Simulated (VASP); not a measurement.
A 63-atom supercell of CdTe (zinc blende) holds Te vacancy in charge state +2. It is relaxed twice, with the total moment held at 0 and at 2 μB. Method: PBE GGA, VASP's PBE PAW potentials (set 64) (plane waves; VASP). Settings: PREC = Normal, LREAL = Auto, ISYM = 0, NELECT = 568.0, EDIFF = 1E-5, 400 eV cut-off, 1×1×1 Γ-centred mesh, Gaussian smearing of 0.050 eV, potentials Cd Te.

The cell is charged, with a uniform compensating background. The supercell is sampled at Γ alone, which is coarse: total energies, pressure and levels can be off, energies of defects by several tenths of an eV.

Problem. Which spin state lies lower, and by how much?

Solution. The state with 0 μB lies lower, by 0.57 eV.

The cell is a supercell with a defect, built from CdTe (zinc blende).
